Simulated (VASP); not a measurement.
Method: LDA (Ceperley-Alder, Perdew-Zunger) with D4 dispersion, VASP's LDA PAW potentials (set 64) (plane waves; VASP).

A VASP calculation is set up with these files.

POSCAR:
```
GeS
21.7878960
  0.5000000000   0.0000000000   0.0000000000
  0.0000000000   0.1671098944   0.0000000000
  0.0000000000   0.0000000000   0.2097780805
Ge S
4 4
direct
  0.8722500000   0.2500000000   0.3668900000
  0.1277500000   0.7500000000   0.6331100000
  0.6277500000   0.7500000000   0.8668900000
  0.3722500000   0.2500000000   0.1331100000
  0.6548300000   0.2500000000   0.5147900000
  0.3451700000   0.7500000000   0.4852100000
  0.8451700000   0.7500000000   0.0147900000
  0.1548300000   0.2500000000   0.9852100000
```

**INCAR**
```
ISIF = 2
PREC = Accurate
LREAL = .FALSE.
LASPH = .TRUE.   ! aspherical one-centre terms
LWAVE = .FALSE.
SIGMA = 0.01
ISMEAR = 0   ! Gaussian
ALGO = Normal   ! blocked Davidson
LCHARG = .FALSE.
IVDW = 13   ! D4
NELM = 100   ! most electronic steps
SYSTEM = GeS
LMAXMIX = 4   ! l cut-off of mixed one-centre charges
EDIFF = 1E-6
ENCUT = 300
```

**KPOINTS**
```
Automatic mesh
0
gamma
 3 7 5
0 0 0
```

POTCAR, in this order: Ge_d S (LDA.64 set). Program: vasp_std.

Output of the run:

stdout:
```
 POSCAR found type information on POSCAR GeS
 POSCAR found :  2 types and       8 ions
 Reading from existing POTCAR
 Reading from existing POTCAR

 -----------------------------------------------------------------------------
|                                                                             |
|     EEEEEEE  RRRRRR   RRRRRR   OOOOOOO  RRRRRR      ###     ###     ###     |
|     E        R     R  R     R  O     O  R     R     ###     ###     ###     |
|     E        R     R  R     R  O     O  R     R     ###     ###     ###     |
|     EEEEE    RRRRRR   RRRRRR   O     O  RRRRRR       #       #       #      |
|     E        R   R    R   R    O     O  R   R                               |
|     E        R    R   R    R   O     O  R    R      ###     ###     ###     |
|     EEEEEEE  R     R  R     R  OOOOOOO  R     R     ###     ###     ###     |
|                                                                             |
|     The xc functional is not supported. VDW_S6, VDW_S8, VDW_A1 and          |
|     VDW_A2 have to be defined in INCAR.                                     |
|                                                                             |
|       ---->  I REFUSE TO CONTINUE WITH THIS SICK JOB ... BYE!!! <----       |
|                                                                             |
 -----------------------------------------------------------------------------
```

VASP stops with an error: The xc functional is not supported. VDW_S6, VDW_S8, VDW_A1 and VDW_A2 have to be defined in INCAR. ----> I REFUSE TO CONTINUE WITH THIS SICK JOB ... BYE!!! <----

The structure comes from a computed database's GeS entry (space group Pnma). The cell was not relaxed at this level. The run is one of a series of settings (IVDW = 13 against the base run), some of them coarse on purpose.
